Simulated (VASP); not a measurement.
Method: PBE GGA with spin-orbit coupling, VASP's PBE PAW potentials (set 64) (plane waves; VASP).

Input for VASP

**INCAR**
```
ALGO  =  Normal
EDIFF  =  1E-6
ENCUT  =  400
GGA  =  PE
GGA_COMPAT  =  .FALSE.
ISIF  =  2
ISMEAR  =  1
LASPH  =  .TRUE.
LCHARG  =  .FALSE.
LMAXMIX  =  4
LREAL  =  .FALSE.
LSORBIT  =  .TRUE.
LWAVE  =  .FALSE.
MAGMOM  =  6*0
NELM  =  100
PREC  =  Accurate
SIGMA  =  0.1
SYSTEM  =  Bi
```

KPOINTS:
```
Automatic
0
Gamma
  9 9 9
```

POSCAR:
```
Bi
4.8414750
  0.8776531945  -0.4792960823   0.0000000000
  0.8776531945   0.4792960823   0.0000000000
  0.6159042441   0.0000000000   0.7878210669
Bi
2
Cartesian
  0.5548632882  -0.0000000000   0.1843501297
  1.8163473450  -0.0000000000   0.6034709373
```

POTCAR, in this order: Bi_d (PBE.64 set). Program: vasp_ncl.

Output

File OUTCAR:
```
 ion  position               nearest neighbor table
   1  0.234  0.234  0.234-   2 3.14   2 3.14   2 3.14   2 3.60   2 3.60   2 3.60
   2  0.766  0.766  0.766-   1 3.14   1 3.14   1 3.14   1 3.60   1 3.60   1 3.60
  LATTYP: Found a trigonal (rhomboedric) cell.
 ALAT       =     4.8414746717
 COS(alpha) =     0.5405503447
 Subroutine PRICEL returns:
 Original cell was already a primitive cell.
 Subroutine GETGRP returns: Found 12 space group operations
The static configuration has the point symmetry D_3d.
The dynamic configuration has the point symmetry D_3d.
The overall configuration has the point symmetry D_3d.
 Subroutine INISYM returns: Found 12 space group operations
 Subroutine IBZKPT returns following result:
 Found     85 irreducible k-points:

 Following reciprocal coordinates:
            Coordinates               Weight
  0.000000  0.000000  0.000000      1.000000
  0.111111  0.000000 -0.000000      6.000000
  0.222222  0.000000 -0.000000      6.000000
  0.333333 -0.000000 -0.000000      6.000000
  0.444444  0.000000 -0.000000      6.000000
  0.111111  0.111111 -0.000000      6.000000
  0.222222  0.111111  0.000000     12.000000
  0.333333  0.111111 -0.000000     12.000000
  0.444444  0.111111 -0.000000     12.000000
 -0.444444  0.111111  0.000000     12.000000
 -0.333333  0.111111 -0.000000     12.000000
 -0.222222  0.111111  0.000000     12.000000
 -0.111111  0.111111  0.000000      6.000000
  0.222222  0.222222 -0.000000      6.000000
  0.333333  0.222222 -0.000000     12.000000
  0.444444  0.222222 -0.000000     12.000000
 -0.444444  0.222222  0.000000     12.000000
 -0.333333  0.222222  0.000000     12.000000
 -0.222222  0.222222  0.000000      6.000000
  0.333333  0.333333 -0.000000      6.000000
  0.444444  0.333333 -0.000000     12.000000
 -0.444444  0.333333  0.000000     12.000000
...
```

### OSZICAR
```
       N       E                     dE             d eps       ncg     rms          rms(c)
DAV:   1     0.326635746046E+03    0.32664E+03   -0.13808E+04  6484   0.158E+03
DAV:   2     0.268654963793E+02   -0.29977E+03   -0.29414E+03  6516   0.470E+02
DAV:   3    -0.777566798473E+01   -0.34641E+02   -0.33943E+02  7596   0.188E+02
DAV:   4    -0.934259652238E+01   -0.15669E+01   -0.15627E+01  7320   0.436E+01
DAV:   5    -0.942450704341E+01   -0.81911E-01   -0.81906E-01  8292   0.875E+00    0.102E+00
DAV:   6    -0.942130240505E+01    0.32046E-02   -0.29154E-02  8696   0.156E+00    0.630E-01
DAV:   7    -0.941948636384E+01    0.18160E-02   -0.75965E-03  8226   0.619E-01    0.513E-01
DAV:   8    -0.941980789493E+01   -0.32153E-03   -0.15694E-03  8812   0.287E-01    0.689E-02
DAV:   9    -0.941987443673E+01   -0.66542E-04   -0.21731E-04  7860   0.112E-01    0.210E-02
DAV:  10    -0.941989616604E+01   -0.21729E-04   -0.37353E-05  6972   0.463E-02    0.867E-03
DAV:  11    -0.941989818689E+01   -0.20208E-05   -0.66165E-06  6342   0.172E-02    0.476E-03
DAV:  12    -0.941989868752E+01   -0.50063E-06   -0.98287E-07  4838   0.749E-03
   1 F= -.94198987E+01 E0= -.94199561E+01  d E =0.172253E-03  mag=    -0.0000     0.0000     0.0000
```

### OUTCAR
```
------------------------ aborting loop because EDIFF is reached ----------------------------------------
  FORCE on cell =-STRESS in cart. coord.  units (eV):
  Direction    XX          YY          ZZ          XY          YZ          ZX
  --------------------------------------------------------------------------------------
  Total        0.0119305     -0.0598154     -0.0518957      0.0000000      0.0000000      0.0238372
  in kB        0.2541271     -1.2741082     -1.1054127      0.0000000      0.0000000      0.5077475
  external PRESSURE =      -0.7084646 kB  Pullay stress =       0.0000000 kB
  volume of cell :       75.22
      direct lattice vectors                 reciprocal lattice vectors
     4.249136000 -2.320500000  0.000000000     0.117670981 -0.215470804 -0.091993042
     4.249136000  2.320500000  0.000000000     0.117670981  0.215470804 -0.091993042
     2.981885000  0.000000000  3.814216000     0.000000000  0.000000000  0.262177076
 POSITION                                       TOTAL-FORCE (eV/Angst)
 -----------------------------------------------------------------------------------
      2.68636      0.00000      0.89253        -0.085736      0.000000     -0.028485
      8.79380      0.00000      2.92169         0.085736      0.000000      0.028485
 -----------------------------------------------------------------------------------
    total drift:                               -0.000000     -0.000000     -0.000000
  FREE ENERGIE OF THE ION-ELECTRON SYSTEM (eV)
  ---------------------------------------------------
  free  energy   TOTEN  =        -9.4198986875 eV

  energy  without entropy=       -9.4200709403  energy(sigma->0) =       -9.41995611

 Ion:    1  E_soc:     -1.7287872

 Ion:    2  E_soc:     -1.7287872
```
(Selected blocks of OUTCAR.)

OUTCAR:
```
 val. band max:        5.4552730335   @ k =   0.3333   0.3333   0.3333

 cond. band min:       5.6202135804   @ k =   0.4444   0.0000  -0.0000


 Fermi energy:         5.5846444733

 k-point     1 :       0.0000    0.0000    0.0000
  band No.  band energies     occupation
      1     -18.6558      1.00000
      2     -18.6558      1.00000
      3     -18.6469      1.00000
      4     -18.6469      1.00000
      5     -18.5963      1.00000
      6     -18.5963      1.00000
      7     -18.5934      1.00000
      8     -18.5934      1.00000
      9     -15.7529      1.00000
     10     -15.7529      1.00000
     11     -15.7357      1.00000
     12     -15.7357      1.00000
     13     -15.7331      1.00000
     14     -15.7331      1.00000
     15     -15.5583      1.00000
     16     -15.5583      1.00000
     17     -15.5556      1.00000
     18     -15.5556      1.00000
     19     -15.5479      1.00000
     20     -15.5479      1.00000
     21      -6.9974      1.00000
     22      -6.9974      1.00000
     23      -2.0054      1.00000
     24      -2.0054      1.00000
     25       3.0048      1.00000
     26       3.0048      1.00000
     27       4.9709      1.00000
     28       4.9709      1.00000
     29       5.1546      1.00000
     30       5.1546      1.00000
     31       6.6530     -0.00000
     32       6.6530     -0.00000
     33       8.8181      0.00000
     34       8.8181      0.00000
     35       9.1398      0.00000
     36       9.1398      0.00000
     37      11.2189      0.00000
     38      11.2191      0.00000

 k-point     2 :       0.1111    0.0000   -0.0000
  band No.  band energies     occupation
      1     -18.6540      1.00000
      2     -18.6540      1.00000
      3     -18.6455      1.00000
      4     -18.6455      1.00000
      5     -18.5969      1.00000
      6     -18.5969      1.00000
      7     -18.5941      1.00000
      8     -18.5941      1.00000
      9     -15.7487      1.00000
     10     -15.7487      1.00000
...
```

The compound is Bi in the a7 structure. The cell was not relaxed at this level. The valence band maximum and conduction band minimum in the output are only those on the 9×9×9 mesh, which misses the zone-boundary points L and T where bismuth's electron and hole pockets lie. The gap between them is an artefact of the mesh: bismuth is a semimetal. The run is one of a series of settings (GGA_COMPAT = .FALSE., LSORBIT = .TRUE., MAGMOM = 0 0 0 0 0 0, program vasp_ncl against the base run), some of them coarse on purpose.
